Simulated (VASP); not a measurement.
A 63-atom supercell of Ge (diamond) holds Sn on the Ge site with a neighbouring Ge vacancy in charge state +0. It is relaxed twice, with the total moment held at 0 and at 2 μB. Calculation: PBE GGA, VASP's PBE PAW potentials (set 64) (plane waves; VASP). Settings: PREC = Normal, LREAL = Auto, ISYM = 0, EDIFF = 1E-5, 400 eV cut-off, 1×1×1 Γ-centred mesh, Gaussian smearing of 0.050 eV, potentials Ge Sn.

The supercell is sampled at Γ alone, which is coarse: total energies, pressure and levels can be off, energies of defects by several tenths of an eV.

**Question.** Which spin state lies lower, and by how much?

**Answer.** The state with 0 μB lies lower, by 0.28 eV.

The cell is a supercell with a defect, built from Ge (diamond).
